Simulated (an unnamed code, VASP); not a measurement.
# Cross-check of CdCl2 between VASP and the unnamed code, part 2 of 2

Aim: how closely do two programs agree when they are given the same cell, functional and k mesh? The cell is generated by rule, not measured, and may not be a known phase. Of the first pair: The structure shown is the start of the unnamed-code relaxation below; VASP solves that cell, so the two are compared at the walk's first step.

VASP 6.6.1 and the unnamed code.

So far: Set-up; the unnamed code: relaxation, PBE with D3(BJ); VASP: single point, PBE with D3(BJ), start cell, pair 1.

## 3. VASP: single point, PBE with D3(BJ), start cell, pair 1 (continued)

Level of this step: PBE with D3(BJ); plane waves and PAW (Cl, Cd); invented cell (VASP).

Numbers of over 12 decimals in the logs are rounded to 6 here.

From OUTCAR (step 3):

```text
ion  position               nearest neighbor table
   1  0.333  0.667  0.000-   3 2.60   3 2.60   3 2.60
   2  0.667  0.333  0.485-   3 2.60   3 2.60   3 2.60
   3  0.000  0.000  0.243-   1 2.60   2 2.60   1 2.60   1 2.60   2 2.60   2 2.60

  LATTYP: Found a hexagonal cell.
 ALAT       =     3.7800000000
 C/A-ratio  =     1.5476190476

 Subroutine GETGRP returns: Found 12 space group operations
 (whereof  6 operations were pure point group operations)

The static configuration has the point symmetry C_3v.
 The point group associated with its full space group is D_3d.

 Found     35 irreducible k-points:

   k-points           NKPTS =     35   k-points in BZ     NKDIM =     35   number of bands    NBANDS=     19

   dimension x,y,z NGX =    28 NGY =   28 NGZ =   40
   dimension x,y,z NGXF=    56 NGYF=   56 NGZF=   80

   ENCUT  =  400.0 eV  29.40 Ry    5.42 a.u.   6.16  6.16  9.54*2*pi/ulx,y,z

   NELECT =      26.0000    total number of electrons

 k-points in reciprocal lattice and weights: Automatic mesh
   0.00000000  0.00000000  0.00000000       0.004
   0.12500000  0.00000000  0.00000000       0.023
   0.25000000  0.00000000  0.00000000       0.023
   0.37500000 -0.00000000  0.00000000       0.023
   0.50000000  0.00000000  0.00000000       0.012
   0.12500000  0.12500000  0.00000000       0.023
   0.25000000  0.12500000  0.00000000       0.047
   0.37500000  0.12500000  0.00000000       0.047
   0.25000000  0.25000000  0.00000000       0.023
[...]
0.25000000  0.25000000  0.50000000       0.023
   0.37500000  0.25000000  0.50000000       0.023

 average (electrostatic) potential at core
       1 -93.7556       2 -93.7556       3 -39.4699

 E-fermi :   1.7963

 k-point     1 :       0.0000    0.0000    0.0000
  band No.  band energies     occupation
    ...
      9      -0.7369      2.00000
     10      -0.7369      2.00000
     11      -0.3219      2.00000
     12      -0.1998      2.00000
     13      -0.1998      2.00000
     14       3.6804      0.00000
     15       6.2529      0.00000
     16       9.4104      0.00000
     17       9.4104      0.00000
     18      11.2477      0.00000
    ...

 k-point     2 :       0.1250    0.0000    0.0000
  band No.  band energies     occupation
    ...
      9      -1.2449      2.00000
     10      -0.9076      2.00000
     11      -0.6006      2.00000
     12      -0.2183      2.00000
     13      -0.1711      2.00000
     14       4.2215      0.00000
     15       6.7987      0.00000
     16       8.6272      0.00000
     17       9.6407      0.00000
     18      11.0789      0.00000
    ...

 k-point     3 :       0.2500    0.0000    0.0000
  band No.  band energies     occupation
    ...
      9      -2.0424      2.00000
     10      -1.2951      2.00000
     11      -1.2792      2.00000
     12      -0.2357      2.00000
     13      -0.1338      2.00000
     14       5.0736      0.00000
     15       7.2647      0.00000
     16       8.4527      0.00000
     17       9.8988      0.00000
     18      10.2014      0.00000
    ...

 Edisp (eV)   -0.74250

  Total       1.45972     1.45972     1.09811     0.00000    -0.00000     0.00000
  in kB      32.30810    32.30810    24.30442     0.00000    -0.00000     0.00000
  external pressure =       29.64 kB  Pullay stress =        0.00 kB

  energy-cutoff  :      400.00
  volume of cell :       72.39
      direct lattice vectors                 reciprocal lattice vectors
     3.780000000  0.000000000  0.000000000     0.264550265  0.152738168  0.000000000
    -1.890000000  3.273576000  0.000000000     0.000000000  0.305476335  0.000000000
     0.000000000  0.000000000  5.850000000     0.000000000  0.000000000  0.170940171

 POSITION                                       TOTAL-FORCE (eV/Angst)
 -----------------------------------------------------------------------------------
     -0.00000      2.18238      0.00000         0.000000      0.000000     -0.458202
      1.89000      1.09119      2.84000        -0.000000      0.000000      0.458202
      0.00000      0.00000      1.42000         0.000000      0.000000      0.000000
 -----------------------------------------------------------------------------------
    total drift:                               -0.000000     -0.000000     -0.000055

  FREE ENERGIE OF THE ION-ELECTRON SYSTEM (eV)
  ---------------------------------------------------
  free  energy   TOTEN  =        -8.3155580087 eV

  energy  without entropy=       -8.3155580087  energy(sigma->0) =       -8.31555801

 total charge
# of ion       s       p       d       tot
------------------------------------------
    1        1.604   3.522   0.000   5.126
    2        1.604   3.522   0.000   5.126
    3        0.338   0.262   9.624  10.224
--------------------------------------------------
tot          3.547   7.305   9.624  20.476

[... 3 further parts left out ...]
```

The run ends at a pressure of 2.96 GPa, with forces up to 0.46 eV/Å.

## 4. Side by side

Known differences besides the potentials themselves: fixed occupations in the unnamed code, narrow Gaussian smearing in VASP; the data sets hold 34 valence electrons in the unnamed code (on its default PAW (the set named soft_2) files) and 26 in VASP; the cutoff is 420 eV in the unnamed code and 400 eV in VASP. Total energies have different zeros and are not compared.

Forces (eV/Å; atoms numbered as in POSCAR):

```tsv
atom	unnamed code x, y, z	VASP x, y, z
Cl1	0.000, 0.000, -0.408	0.000, 0.000, -0.458
Cl2	0.000, 0.000, 0.408	0.000, 0.000, 0.458
Cd3	0.000, 0.000, 0.000	0.000, 0.000, 0.000
```

The forces differ by 24 meV/Å r.m.s., which is 10.9 % of the r.m.s. force of 0.216 eV/Å (both taken over all components).

## 5. Further runs

Further runs change the set-up of one program: the unnamed code's method, potentials or start, or VASP's data sets, cutoff or form of LDA. The table gives that difference for each run.

```tsv
run	r.m.s. force difference (meV/Å)
as above	24
VASP with the data sets Cl and Cd_sv_GW and a cutoff of 480 eV	1.6
```

## 6. The unnamed code: relaxation, PBE with D3(BJ)

This run makes the geometry at which the two programs are then compared. The cell compared in this pair holds 73.69 Å³, against 72.39 Å³ for the pair before.

The structure compared here is the end of the unnamed-code relaxation.

This is the run of step 2 again, met here at its other cell.

## 7. VASP: single point, PBE with D3(BJ), cell relaxed in part, pair 2

The same cell, functional and mesh now go to VASP, with its own data sets.

File INCAR:

```
SYSTEM = CdCl2
PREC = Accurate
ENCUT = 500
EDIFF = 1E-06
NELM = 120
ISMEAR = 0
SIGMA = 0.01
LREAL = .FALSE.
ALGO = Normal
GGA = PE
IVDW = 12
NBANDS = 19
LORBIT = 11
LWAVE = .FALSE.
LCHARG = .FALSE.
ISIF = 2
LASPH = .TRUE.
GGA_COMPAT = .FALSE.
EFERMI = MIDGAP
```

File POSCAR:

```
CdCl2
1.0
    3.7800000000      0.0000000000      0.0000000000
   -1.8900000000      3.2735760263      0.0000000000
    0.0000000000      0.0000000000      5.9553333373
Cl Cd
2 1
Direct
    0.3333333333      0.6666666667      0.9937949570
    0.6666666667      0.3333333333      0.4916751284
    0.0000000000      0.0000000000      0.2427350427
```

File KPOINTS:

```
Automatic mesh
0
Gamma
8 8 4
0 0 0
```

Potentials, in the order of the species: Cl and Cd (PBE family, release 64).

On the command line:

```console
$ mpirun -np 1 vasp_std
```

The log of the run:

```text
[... set-up lines as in an earlier step ...]
 entering main loop
       N       E                     dE             d eps       ncg     rms          rms(c)
DAV:   1     0.177850476950E+03    0.17785E+03   -0.12558E+04  1330   0.120E+03
DAV:   2     0.223671270877E+01   -0.17561E+03   -0.17107E+03  1674   0.287E+02
DAV:   3    -0.815150414344E+01   -0.10388E+02   -0.10358E+02  1545   0.720E+01
DAV:   4    -0.825998685812E+01   -0.10848E+00   -0.10845E+00  1718   0.779E+00
[...]
DAV:  11    -0.761923964925E+01   -0.11216E-04   -0.15350E-04  1557   0.134E-01    0.287E-02
DAV:  12    -0.761925576109E+01   -0.16112E-04   -0.29103E-05  1427   0.438E-02    0.807E-03
DAV:  13    -0.761925582834E+01   -0.67251E-07   -0.33288E-06  1608   0.217E-02
   1 F= -.83486325E+01 E0= -.83486325E+01  d E =0.000000E+00
```

From OUTCAR (step 7):

```text
 Edisp (eV)   -0.72938

  Total       0.73566     0.73566     0.10730     0.00000    -0.00000     0.00000
  in kB      15.99441    15.99441     2.33285     0.00000    -0.00000     0.00000
  external pressure =       11.44 kB  Pullay stress =        0.00 kB

 POSITION                                       TOTAL-FORCE (eV/Angst)
 -----------------------------------------------------------------------------------
     -0.00000      2.18238      5.91838        -0.000000     -0.000000     -0.042492
      1.89000      1.09119      2.92809         0.000000      0.000000      0.042492
      0.00000      0.00000      1.44557        -0.000000      0.000000     -0.000000
 -----------------------------------------------------------------------------------
    total drift:                               -0.000000     -0.000000      0.000012

  FREE ENERGIE OF THE ION-ELECTRON SYSTEM (eV)
  ---------------------------------------------------
  free  energy   TOTEN  =        -8.3486324917 eV

  energy  without entropy=       -8.3486324917  energy(sigma->0) =       -8.34863249

[... 1 part as in an earlier step ...]

[... 2 further parts left out ...]
[key lines of the parts left out:]
E-fermi :   1.5738
```

The run ends at a pressure of 1.14 GPa, with forces up to 0.042 eV/Å.

## 8. Side by side

What differs besides the data sets and the points named for the pairs above, as far as they apply: the data sets hold 34 valence electrons in the unnamed code (on its default PAW (the set named soft_2) files) and 26 in VASP; the cutoff is 420 eV in the unnamed code and 500 eV in VASP; the unnamed code's pressure holds a Pulay correction, VASP's none. Total energies have different zeros and are not compared.

The two programs side by side:

```tsv
quantity	unnamed code	VASP	difference
pressure (GPa)	0.90	1.14	-0.24
gap on the k mesh (eV)	3.591	3.592	-0.001
```

Forces (eV/Å; atoms numbered as in POSCAR):

```tsv
atom	unnamed code x, y, z	VASP x, y, z
Cl1	0.000, 0.000, -0.001	0.000, 0.000, -0.042
Cl2	0.000, 0.000, 0.001	0.000, 0.000, 0.042
Cd3	0.000, 0.000, 0.000	0.000, 0.000, 0.000
```

The forces differ by 20 meV/Å r.m.s., where the r.m.s. force is 0.000 eV/Å in the unnamed code and 0.020 eV/Å in VASP: the atoms lie near their places of rest in the unnamed code, so a percentage would say little (all taken over all components). A gap on the mesh is an upper bound, since the band edges may lie between its points.

## 9. Results

* r.m.s. force difference (single point, PBE with D3(BJ), start cell, pair 1): 11 % of the r.m.s. force
* r.m.s. force difference (single point, PBE with D3(BJ), cell relaxed in part, pair 2): 20 meV/Å

The r.m.s. force difference is 11 % of the r.m.s. force (single point, PBE with D3(BJ), start cell, pair 1), beyond the 3 % picked in this series as the mark of a large difference. The data sets hold unlike numbers of valence electrons (34 in the unnamed code and 26 in VASP), so part of the differences may come from the potentials. Single point, PBE with D3(BJ), start cell, pair 1, VASP with the data sets Cl and Cd_sv_GW and a cutoff of 480 eV: r.m.s. force difference goes from 24 to 1.6 meV/Å. What causes the difference of the single point, PBE with D3(BJ), cell relaxed in part, pair 2 pair stays open here. Such differences can come from data sets, numerical settings and the points named under the comparisons, not from the functional's error against experiment.

[Lines on the potential files, build, host, timing and source positions are cut from VASP's logs without a mark.]

[Logs are printed without paths, hosts, clocks, repeated set-up lines and the standing remarks that a program may print on its own settings, such as how far it seeks lower states.]

[Hosts, paths, dates, database ids (printed as entryN), source tags and the programs' standing remarks are cut or masked in the printed files.]

[VASP runs that did not converge can be left out without a line of their own.]
